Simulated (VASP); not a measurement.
Level of theory: PBEsol GGA, VASP's PBE PAW potentials (set 64) (plane waves; VASP).

VASP input:

INCAR:
```
ALGO=Normal
EDIFF=1E-6
EDIFFG=-0.02
ENCUT=500
GGA=PS
IBRION=2
ISIF=3
ISMEAR=1
LASPH=.True.
LCHARG=.False.
LMAXMIX=4
LREAL=.False.
LWAVE=.False.
NELM=100
NSW=40
PREC=Accurate
PSTRESS=50
SIGMA=0.1
SYSTEM=TiSe2
```

**POSCAR**
```
TiSe2
1.0
  1.6978633536  -2.9407856825   0.0000000000
  1.6978633536   2.9407856825   0.0000000000
  0.0000000000   0.0000000000   5.6558189427
Ti Se
1 2
Cartesian
  0.0000000000   0.0000000000   0.0000000000
  1.6978633536   0.9802638547   1.5592039904
  1.6978633536  -0.9802638547   4.0966149523
```

File KPOINTS:
```
kpoints
0
gamma
  10 10 6
0 0 0
```

POTCAR, in this order: Ti_sv Se (PBE.64 set). Program: vasp_std.

**Question.** What will the output report for the number of irreducible k-points (NKPTS), largest plane-wave count, number of space-group operations, FFT grid (NGX, NGY, NGZ)?

**Answer.** 
```
Quantity                                       Value
--------------------------------------  ------------
number of irreducible k-points (NKPTS)            72
largest plane-wave count                        1472
number of space-group operations                  12
FFT grid (NGX, NGY, NGZ)                28 × 28 × 42
```

The compound is TiSe2 in the 1T layered structure. It was relaxed first under an external pressure of 5 GPa.
